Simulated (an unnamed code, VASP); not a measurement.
# Cross-check of V (V(110)) between VASP and the unnamed code

Aim: how closely do two programs agree when they are given the same cell, functional and k mesh?

Calculated with the unnamed code; plane waves, with VASP 6.6.1 beside it; single point at PBEsol.

### 1. The structure

The cell holds 7 atoms: 7 V. Its edges and angles: a = 2.943 Å, b = 2.549 Å, c = 27.487 Å, α = 90.0°, β = 90.0°, γ = 54.7°. It derives from V. As first built, before any earlier steps moved the atoms: 7 layers of bcc V, cut at this functional's lattice. Vacuum lies along c.

Structure file:

```
V
1.0
     2.94315    0.00000    0.00000
     1.47158    2.08112    0.00000
     0.00000    0.00000   27.48674
V
7
Direct
  0.00000 0.00000 0.27727
  0.50000 0.00000 0.34863
  0.00000 0.00000 0.42453
  0.50000 0.00000 0.50000
  0.00000 0.00000 0.57547
  0.50000 0.00000 0.65137
  0.00000 0.00000 0.72273
```

### 2. VASP: single point, PBEsol

A single point gives forces, pressure and levels at one fixed geometry, so differences don't come from the geometry; what else differs is listed under the comparison.

Lines of VASP's logs that name or quote its potential files are left out.

Input file INCAR:

```
SYSTEM = V
PREC = Normal
ENCUT = 320
EDIFF = 1E-06
NELM = 120
ISMEAR = 1
SIGMA = 0.15
LREAL = .FALSE.
ALGO = Fast
GGA = PS
NBANDS = 24
LASPH = .TRUE.
LORBIT = 11
LWAVE = .FALSE.
LCHARG = .TRUE.
KPAR = 4
IDIPOL = 3
LDIPOL = .TRUE.
DIPOL = 0.5 0.5 0.5
LVHAR = .TRUE.
LVACPOTAV = .TRUE.
NEDOS = 1500
```

Input file POSCAR:

```
V
1.0
    2.9431527152      0.0000000000      0.0000000000
    1.4715763576      2.0811232430      0.0000000000
    0.0000000000      0.0000000000     27.4867394579
V
7
Direct
    0.0000000000      0.0000000000      0.2772668887
    0.5000000000      0.0000000000      0.3486254653
    0.0000000000      0.0000000000      0.4245303591
    0.5000000000      0.0000000000      0.5000000000
    0.0000000000      0.0000000000      0.5754696409
    0.5000000000      0.0000000000      0.6513745347
    0.0000000000      0.0000000000      0.7227331113
```

Input file KPOINTS:

```
Automatic mesh
0
Gamma
14 14 1
0 0 0
```

PAW data sets: V (PBE family, release 64).

Run with:

```
> mpirun -np 4 vasp_std
```

Numbers of over 12 decimals in the logs are rounded to 6 here.

Output:

```text
[banner, memory and clock lines left out]
running    4 mpi-ranks, on    1 nodes
 distrk:  each k-point on    1 cores,    4 groups
 distr:  one band on    1 cores,    1 groups

 POSCAR found type information on POSCAR V
 POSCAR found :  1 types and       7 ions
|                                                                             |
|               ----> ADVICE to this user running VASP <----                  |
|                                                                             |
|     You enforced a specific xc type in the INCAR file but a different       |
|     [... a line on the potential file left out ...]
|     I HOPE YOU KNOW WHAT YOU ARE DOING!                                     |
|                                                                             |

 LDA part: xc-table for (Slater+PW92), standard interpolation
 POSCAR, INCAR and KPOINTS ok, starting setup
 FFT: planning ... GRIDC
 FFT: planning ... GRID_SOFT
 FFT: planning ... GRID
 WAVECAR not read
 entering main loop
       N       E                     dE             d eps       ncg     rms          rms(c)
DAV:   1     0.218585070159E+03    0.21859E+03   -0.90310E+03  2736   0.100E+03
DAV:   2    -0.371942776775E+02   -0.25578E+03   -0.24476E+03  2768   0.290E+02
DAV:   3    -0.756682112684E+02   -0.38474E+02   -0.35860E+02  4424   0.134E+02
DAV:   4    -0.782475012982E+02   -0.25793E+01   -0.24592E+01  4128   0.496E+01
DAV:   5    -0.783597098825E+02   -0.11221E+00   -0.10951E+00  4544   0.713E+00    0.354E+01
RMM:   6    -0.114556980451E+03   -0.36197E+02   -0.59422E+01  4745   0.184E+02    0.355E+01
RMM:   7    -0.855190392640E+02    0.29038E+02   -0.79633E+01  3452   0.112E+02    0.244E+01
RMM:   8    -0.668492706862E+02    0.18670E+02   -0.96835E+01  2989   0.121E+02    0.168E+01
RMM:   9    -0.648431334449E+02    0.20061E+01   -0.29642E+01  3302   0.472E+01    0.954E+00
RMM:  10    -0.676193470807E+02   -0.27762E+01   -0.26522E+01  4273   0.285E+01    0.100E+01
RMM:  11    -0.676647383732E+02   -0.45391E-01   -0.96191E+00  4672   0.105E+01    0.110E+01
RMM:  12    -0.669685900131E+02    0.69615E+00   -0.17541E+00  3990   0.641E+00    0.104E+01
RMM:  13    -0.659530850332E+02    0.10155E+01   -0.12971E+00  3745   0.749E+00    0.831E+00
RMM:  14    -0.652149474098E+02    0.73814E+00   -0.42825E+00  4500   0.105E+01    0.413E+00
[...]
RMM:  32    -0.651783342250E+02   -0.60229E-05   -0.14643E-04  4314   0.673E-02    0.906E-03
RMM:  33    -0.651783706210E+02   -0.36396E-04   -0.28665E-04  3294   0.291E-02    0.844E-03
RMM:  34    -0.651783664667E+02    0.41544E-05    0.10874E-04  2656   0.244E-02    0.786E-03
RMM:  35    -0.651783738876E+02   -0.74209E-05   -0.67699E-06  2600   0.266E-02    0.700E-03
RMM:  36    -0.651783600120E+02    0.13876E-04    0.16126E-04  2216   0.212E-02    0.509E-03
RMM:  37    -0.651783555528E+02    0.44592E-05    0.49478E-05  2113   0.199E-02    0.521E-03
RMM:  38    -0.651783370506E+02    0.18502E-04    0.16716E-04  2066   0.165E-02    0.544E-03
RMM:  39    -0.651783362383E+02    0.81239E-06    0.97588E-06  2105   0.199E-02
|                                                                             |
|           W    W    AA    RRRRR   N    N  II  N    N   GGGG   !!!           |
|           W    W   A  A   R    R  NN   N  II  NN   N  G    G  !!!           |
|           W    W  A    A  R    R  N N  N  II  N N  N  G       !!!           |
|           W WW W  AAAAAA  RRRRR   N  N N  II  N  N N  G  GGG   !            |
|           WW  WW  A    A  R   R   N   NN  II  N   NN  G    G                |
|           W    W  A    A  R    R  N    N  II  N    N   GGGG   !!!           |
|                                                                             |
|     Did not find any points to average over, which means that no vacuum     |
|     field-free region was found. Please increase the size of  your cell     |
|     in the dimension of the dipole correction to obtain accurate            |
|     workfunction values.                                                    |
|                                                                             |

   1 F= -.65178336E+02 E0= -.65178360E+02  d E =0.726646E-04
```

OUTCAR, selected parts (step 2):

```text
ion  position               nearest neighbor table
   1  0.000  0.000  0.277-   2 2.45   2 2.45   2 2.86   2 2.86
   2  0.500  0.000  0.349-   1 2.45   1 2.45   3 2.55   3 2.55   1 2.86   1 2.86   3 2.95   3 2.95

  LATTYP: Found a base centered orthorhombic cell.
 ALAT       =     2.9431527152
 B/A-ratio  =     1.4142135624
 C/A-ratio  =     9.3392161800

 Subroutine GETGRP returns: Found  8 space group operations
 (whereof  8 operations were pure point group operations)

The static configuration has the point symmetry D_2h.

 Found     57 irreducible k-points:

   k-points           NKPTS =     57   k-points in BZ     NKDIM =     57   number of bands    NBANDS=     24

   dimension x,y,z NGX =    14 NGY =   12 NGZ =  120
   dimension x,y,z NGXF=    28 NGYF=   24 NGZF=  240

   ENCUT  =  320.0 eV  23.52 Ry    4.85 a.u.   4.29  3.72 40.09*2*pi/ulx,y,z

   NELECT =      35.0000    total number of electrons

 k-points in reciprocal lattice and weights: Automatic mesh
   0.00000000  0.00000000  0.00000000       0.005
   0.07142857  0.00000000  0.00000000       0.020
   0.14285714  0.00000000  0.00000000       0.020
   0.21428571  0.00000000  0.00000000       0.020
   0.28571429  0.00000000  0.00000000       0.020
   0.35714286  0.00000000  0.00000000       0.020
   0.42857143  0.00000000  0.00000000       0.020
   0.50000000  0.00000000  0.00000000       0.010
   0.00000000  0.07142857  0.00000000       0.010
[...]
-0.07142857  0.42857143  0.00000000       0.020
   0.00000000  0.50000000  0.00000000       0.005

 dipolmoment           0.000000      0.000000     -0.000000 electrons x Angstroem

 average (electrostatic) potential at core
       1 -43.8995       2 -43.6941       3 -43.6604       4 -43.6239       5 -43.6604
       6 -43.6941       7 -43.8995

 E-fermi :   1.3378

 k-point     1 :       0.0000    0.0000    0.0000
  band No.  band energies     occupation
    ...
     10       0.3854      2.00000
     11       0.7786      2.00000
     12       0.8876      2.00019
     13       0.9182      2.00055
     14       1.1737      2.06467
     15       1.4712     -0.01884
     16       1.5030     -0.06538
     17       1.5206     -0.07090
     18       1.6736     -0.00687
     19       1.6891     -0.00456
    ...

 k-point     2 :       0.0714    0.0000    0.0000
  band No.  band energies     occupation
    ...
     11       0.7801      2.00000
     12       0.8346      2.00002
     13       0.8790      2.00013
     14       1.1733      2.06496
     15       1.3789      0.55486
     16       1.4001      0.35971
     17       1.4947     -0.05852
     18       1.6041     -0.03080
     19       1.6606     -0.00949
     20       1.7482     -0.00076
    ...

 k-point     3 :       0.1429    0.0000    0.0000
  band No.  band energies     occupation
    ...
     13       0.7653      2.00000
     14       1.0826      2.03696
     15       1.1326      2.06572
     16       1.1924      2.04340
     17       1.3004      1.40848
     18       1.4296      0.14953
     19       1.4919     -0.05544
     20       1.7095     -0.00256
     21       1.9176     -0.00000
     22       2.0179     -0.00000
    ...

  Total       -0.6378321     -2.0073089      0.0570934      0.0000000      0.0000000      0.0000000
  in kB       -6.0699220    -19.1025332      0.5433286      0.0000000      0.0000000      0.0000000
  external PRESSURE =      -8.2097088 kB  Pullay stress =       0.0000000 kB

  energy-cutoff  :      320.00
  volume of cell :      168.36
      direct lattice vectors                 reciprocal lattice vectors
     2.943152715  0.000000000  0.000000000     0.339771700 -0.240254873  0.000000000
     1.471576358  2.081123243  0.000000000     0.000000000  0.480509746  0.000000000
     0.000000000  0.000000000 27.486739458     0.000000000  0.000000000  0.036381179

 POSITION                                       TOTAL-FORCE (eV/Angst)
 -----------------------------------------------------------------------------------
      0.00000      0.00000      7.62116         0.000000      0.000000     -0.032952
      1.47158      0.00000      9.58258        -0.000000     -0.000000      0.042176
      0.00000      0.00000     11.66896        -0.000000      0.000000     -0.003217
      1.47158      0.00000     13.74337        -0.000000      0.000000      0.000000
      0.00000      0.00000     15.81778        -0.000000     -0.000000      0.003217
      1.47158      0.00000     17.90416         0.000000      0.000000     -0.042176
      0.00000      0.00000     19.86558         0.000000     -0.000000      0.032952
 -----------------------------------------------------------------------------------
    total drift:                                0.000000      0.000000     -0.000000

  FREE ENERGIE OF THE ION-ELECTRON SYSTEM (eV)
  ---------------------------------------------------
  free  energy   TOTEN  =       -65.1783362383 eV

  energy  without entropy=      -65.1784089028  energy(sigma->0) =      -65.17836046

 vacuum level on the upper side and lower side of the slab         6.197         6.197

 total charge
# of ion       s       p       d       tot
------------------------------------------
    1        0.594   0.502   3.624   4.720
    2        0.621   0.737   3.680   5.038
    3        0.608   0.703   3.635   4.946
    4        0.611   0.693   3.657   4.961
    5        0.608   0.703   3.635   4.946
    6        0.621   0.737   3.680   5.038
    7        0.594   0.502   3.624   4.720
--------------------------------------------------
tot          4.255   4.578  25.535  34.368

[... 3 further parts left out ...]
```

This run has no spin polarisation, although V can carry a moment. Its electron count is odd, so without a moment it is a metal by construction. The data set V keeps the semicore shell frozen, which is cheaper and a little less accurate.

[end of part 1 of 2]

[Lines on the potential files, build, host, timing and source positions are cut from VASP's logs without a mark.]

[Logs are printed without paths, hosts, clocks, repeated set-up lines and the standing remarks that a program may print on its own settings, such as how far it seeks lower states.]

[Hosts, paths, dates, database ids (printed as entryN), source tags and the programs' standing remarks are cut or masked in the printed files.]
